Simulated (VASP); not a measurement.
OSZICAR of a VASP run on Cr:

**OSZICAR**
```
       N       E                     dE             d eps       ncg     rms          rms(c)
DAV:   1     0.941442796015E+03    0.94144E+03   -0.50039E+04  8528   0.110E+03
DAV:   2    -0.332651478873E+02   -0.97471E+03   -0.93594E+03  6860   0.399E+02
DAV:   3    -0.799795689421E+02   -0.46714E+02   -0.44212E+02  7828   0.103E+02
DAV:   4    -0.814100467455E+02   -0.14305E+01   -0.13800E+01  8300   0.154E+01
DAV:   5    -0.814720129441E+02   -0.61966E-01   -0.61841E-01  8947   0.261E+00    0.409E+01
DAV:   6    -0.136230278085E+03   -0.54758E+02   -0.20885E+02  8265   0.872E+01    0.975E+01
DAV:   7    -0.657920878236E+02    0.70438E+02   -0.18846E+02  8332   0.606E+01    0.412E+01
DAV:   8    -0.634785172863E+02    0.23136E+01   -0.62571E+01  8479   0.379E+01    0.270E+01
DAV:   9    -0.620311819698E+02    0.14473E+01   -0.76745E+00  8108   0.154E+01    0.135E+01
DAV:  10    -0.621073668636E+02   -0.76185E-01   -0.10227E+00  7773   0.487E+00    0.124E+01
DAV:  11    -0.687762441287E+02   -0.66689E+01   -0.66033E+00  7175   0.159E+01    0.681E+00
DAV:  12    -0.698535356949E+02   -0.10773E+01   -0.54064E+00  7756   0.668E+00    0.689E+00
DAV:  13    -0.699618995408E+02   -0.10836E+00   -0.18928E+00  6926   0.510E+00    0.534E+00
DAV:  14    -0.687970528543E+02    0.11648E+01   -0.38620E+00  7389   0.467E+00    0.473E+00
DAV:  15    -0.686746142115E+02    0.12244E+00   -0.63712E-01  8086   0.260E+00    0.319E+00
DAV:  16    -0.692815924481E+02   -0.60698E+00   -0.11539E-01  7690   0.123E+00    0.237E+00
DAV:  17    -0.697435641059E+02   -0.46197E+00   -0.27031E-01  7361   0.197E+00    0.120E+00
DAV:  18    -0.704253358975E+02   -0.68177E+00   -0.16892E-01  7612   0.119E+00    0.118E+00
DAV:  19    -0.708383335458E+02   -0.41300E+00   -0.31451E-01  7560   0.151E+00    0.111E+00
DAV:  20    -0.708466449792E+02   -0.83114E-02   -0.60105E-02  8203   0.616E-01    0.103E+00
DAV:  21    -0.708322249891E+02    0.14420E-01   -0.58574E-03  7930   0.280E-01    0.958E-01
DAV:  22    -0.717085556566E+02   -0.87633E+00   -0.61284E-01  7340   0.181E+00    0.124E+00
DAV:  23    -0.717054236063E+02    0.31321E-02   -0.29685E-02  7667   0.613E-01    0.124E+00
DAV:  24    -0.717079280999E+02   -0.25045E-02   -0.14693E-03  8506   0.137E-01    0.126E+00
DAV:  25    -0.717236666751E+02   -0.15739E-01   -0.55247E-03  7190   0.237E-01    0.118E+00
DAV:  26    -0.720963707429E+02   -0.37270E+00   -0.61166E-02  7848   0.127E+00    0.127E+00
DAV:  27    -0.726735911455E+02   -0.57722E+00   -0.47280E-01  7976   0.210E+00    0.212E+00
DAV:  28    -0.725981277348E+02    0.75463E-01   -0.67283E-02  7266   0.102E+00    0.202E+00
DAV:  29    -0.726349224117E+02   -0.36795E-01   -0.41312E-02  7181   0.448E-01    0.206E+00
DAV:  30    -0.723481139170E+02    0.28681E+00   -0.59381E-01  7492   0.156E+00    0.177E+00
DAV:  31    -0.718172156245E+02    0.53090E+00   -0.76120E-01  8003   0.230E+00    0.112E+00
DAV:  32    -0.706447332381E+02    0.11725E+01   -0.15824E+00  7890   0.375E+00    0.135E+00
DAV:  33    -0.708127945497E+02   -0.16806E+00   -0.53701E-02  7275   0.104E+00    0.127E+00
DAV:  34    -0.708169459608E+02   -0.41514E-02   -0.28194E-03  9870   0.128E-01    0.126E+00
DAV:  35    -0.708807713706E+02   -0.63825E-01   -0.15058E-03  7655   0.155E-01    0.119E+00
DAV:  36    -0.709218586927E+02   -0.41087E-01   -0.52946E-04  7284   0.916E-02    0.117E+00
DAV:  37    -0.713980588583E+02   -0.47620E+00   -0.93907E-02  7491   0.822E-01    0.116E+00
DAV:  38    -0.720135304373E+02   -0.61547E+00   -0.29263E-01  7612   0.151E+00    0.127E+00
DAV:  39    -0.726588493809E+02   -0.64532E+00   -0.76037E-01  7582   0.207E+00    0.171E+00
DAV:  40    -0.727042930596E+02   -0.45444E-01   -0.76592E-02  8105   0.657E-01    0.180E+00
DAV:  41    -0.726644906657E+02    0.39802E-01   -0.44386E-03  7379   0.195E-01    0.178E+00
DAV:  42    -0.726551608918E+02    0.93298E-02   -0.47059E-04  8791   0.505E-02    0.178E+00
DAV:  43    -0.726686601805E+02   -0.13499E-01   -0.69931E-04  6843   0.696E-02    0.180E+00
DAV:  44    -0.726749079560E+02   -0.62478E-02   -0.44559E-04  7103   0.672E-02    0.180E+00
DAV:  45    -0.727907552845E+02   -0.11585E+00   -0.54163E-02  7489   0.498E-01    0.197E+00
DAV:  46    -0.725620400562E+02    0.22872E+00   -0.21887E-01  7420   0.102E+00    0.171E+00
DAV:  47    -0.722382464763E+02    0.32379E+00   -0.47058E-01  7451   0.146E+00    0.143E+00
DAV:  48    -0.720684901457E+02    0.16976E+00   -0.11035E-01  7874   0.745E-01    0.129E+00
DAV:  49    -0.717343682985E+02    0.33412E+00   -0.20605E-01  7350   0.112E+00    0.119E+00
DAV:  50    -0.718401415090E+02   -0.10577E+00   -0.27460E-02  7101   0.506E-01    0.119E+00
DAV:  51    -0.719550220077E+02   -0.11488E+00   -0.24670E-02  7377   0.439E-01    0.121E+00
DAV:  52    -0.719311448935E+02    0.23877E-01   -0.91325E-04  7073   0.112E-01    0.119E+00
DAV:  53    -0.719805597965E+02   -0.49415E-01   -0.30578E-03  7299   0.200E-01    0.118E+00
DAV:  54    -0.719819558189E+02   -0.13960E-02   -0.14828E-04  7998   0.501E-02    0.118E+00
DAV:  55    -0.719933514619E+02   -0.11396E-01   -0.26880E-04  6942   0.463E-02    0.118E+00
DAV:  56    -0.720802952390E+02   -0.86944E-01   -0.14912E-02  7359   0.266E-01    0.124E+00
DAV:  57    -0.720995694241E+02   -0.19274E-01   -0.17367E-03  8199   0.105E-01    0.127E+00
DAV:  58    -0.721416061811E+02   -0.42037E-01   -0.60797E-03  7246   0.216E-01    0.130E+00
DAV:  59    -0.722612654752E+02   -0.11966E+00   -0.83876E-02  7306   0.102E+00    0.134E+00
DAV:  60    -0.722328333925E+02    0.28432E-01   -0.16571E-02  7258   0.571E-01    0.134E+00
DAV:  61    -0.720662678849E+02    0.16657E+00   -0.52586E-02  7409   0.713E-01    0.125E+00
DAV:  62    -0.720780833523E+02   -0.11815E-01   -0.58154E-03  7727   0.257E-01    0.124E+00
DAV:  63    -0.723802439021E+02   -0.30216E+00   -0.12610E-01  7314   0.950E-01    0.133E+00
DAV:  64    -0.724946190562E+02   -0.11438E+00   -0.47585E-02  7948   0.524E-01    0.139E+00
DAV:  65    -0.725868625666E+02   -0.92244E-01   -0.40259E-02  7236   0.537E-01    0.145E+00
DAV:  66    -0.725129645049E+02    0.73898E-01   -0.12916E-02  7084   0.367E-01    0.139E+00
DAV:  67    -0.724919489456E+02    0.21016E-01   -0.27031E-03  7453   0.111E-01    0.140E+00
DAV:  68    -0.725159796915E+02   -0.24031E-01   -0.24288E-03  7060   0.117E-01    0.140E+00
DAV:  69    -0.724135097075E+02    0.10247E+00   -0.41174E-02  7308   0.466E-01    0.133E+00
DAV:  70    -0.723395047910E+02    0.74005E-01   -0.40046E-02  7515   0.588E-01    0.134E+00
DAV:  71    -0.718329858185E+02    0.50652E+00   -0.50919E-01  7305   0.204E+00    0.138E+00
DAV:  72    -0.709760916368E+02    0.85689E+00   -0.96320E-01  7527   0.243E+00    0.164E+00
DAV:  73    -0.711978101265E+02   -0.22172E+00   -0.61213E-02  7045   0.899E-01    0.155E+00
DAV:  74    -0.711697996710E+02    0.28010E-01   -0.28462E-03  9310   0.153E-01    0.159E+00
DAV:  75    -0.711861490284E+02   -0.16349E-01   -0.27212E-04  7868   0.602E-02    0.158E+00
DAV:  76    -0.668256372767E+02    0.43605E+01   -0.57085E+00  7374   0.630E+00    0.305E+00
DAV:  77    -0.672671356372E+02   -0.44150E+00   -0.11457E-01  7506   0.152E+00    0.294E+00
DAV:  78    -0.673603359439E+02   -0.93200E-01   -0.53252E-03  9114   0.191E-01    0.292E+00
DAV:  79    -0.676249319390E+02   -0.26460E+00   -0.16546E-02  7259   0.353E-01    0.286E+00
DAV:  80    -0.678874238389E+02   -0.26249E+00   -0.14239E-02  7667   0.332E-01    0.277E+00
DAV:  81    -0.691055369470E+02   -0.12181E+01   -0.30111E-01  7339   0.151E+00    0.235E+00
DAV:  82    -0.690206682517E+02    0.84869E-01   -0.11458E-02  7222   0.469E-01    0.240E+00
DAV:  83    -0.690447563802E+02   -0.24088E-01   -0.80748E-04  8853   0.811E-02    0.239E+00
DAV:  84    -0.693429754310E+02   -0.29822E+00   -0.30920E-02  7326   0.480E-01    0.228E+00
DAV:  85    -0.693427657805E+02    0.20965E-03   -0.74530E-04  7706   0.109E-01    0.227E+00
DAV:  86    -0.686717259884E+02    0.67104E+00   -0.12903E-01  7290   0.985E-01    0.249E+00
DAV:  87    -0.686751720256E+02   -0.34460E-02   -0.29253E-03  7554   0.229E-01    0.250E+00
DAV:  88    -0.686549281240E+02    0.20244E-01   -0.15660E-04  8061   0.454E-02    0.251E+00
DAV:  89    -0.684834736852E+02    0.17145E+00   -0.83337E-03  7350   0.243E-01    0.255E+00
DAV:  90    -0.683843626737E+02    0.99111E-01   -0.55582E-03  7620   0.192E-01    0.257E+00
DAV:  91    -0.644984516769E+02    0.38859E+01   -0.23059E+00  7397   0.452E+00    0.436E+00
DAV:  92    -0.644556099975E+02    0.42842E-01   -0.55591E-02  7333   0.107E+00    0.442E+00
DAV:  93    -0.645239467389E+02   -0.68337E-01   -0.20637E-03  8898   0.129E-01    0.440E+00
DAV:  94    -0.644792524507E+02    0.44694E-01   -0.11847E-03  7639   0.109E-01    0.445E+00
DAV:  95    -0.644362381441E+02    0.43014E-01   -0.19403E-04  8933   0.385E-02    0.447E+00
DAV:  96    -0.645660427678E+02   -0.12980E+00   -0.88948E-03  6889   0.287E-01    0.463E+00
DAV:  97    -0.648455670838E+02   -0.27952E+00   -0.13280E-02  7651   0.315E-01    0.454E+00
DAV:  98    -0.649645863854E+02   -0.11902E+00   -0.16202E-03  7688   0.137E-01    0.447E+00
DAV:  99    -0.648545856387E+02    0.11000E+00   -0.11467E-03  7789   0.123E-01    0.448E+00
DAV: 100    -0.647034127394E+02    0.15117E+00   -0.15898E-03  7476   0.130E-01
   1 F= -.64703413E+02 E0= -.64483086E+02  d E =-.440653E+00  mag=    11.9201
```

Which electronic solver shows in the log?

It is blocked Davidson (ALGO = Normal, or the opening steps of other solvers). The INCAR had ALGO = Normal.

How was spin treated?

Collinear spin (ISPIN = 2): the summary line carries one mag value, 11.92 μB in the cell.

Can the final energy be trusted as converged?

The run did not converge; its last values are not results. It stopped with EDIFF = 1E-6, NELM = 100 (PBEsol GGA, plane waves, VASP's PBE PAW potentials (set 64)).  The cell holds a wide vacuum, so values per volume refer to the whole cell. The run has a spin-polarised start. Other spin orders were not tried in this run.

The cell is a thin slab cut from body-centred cubic chromium, with vacuum.
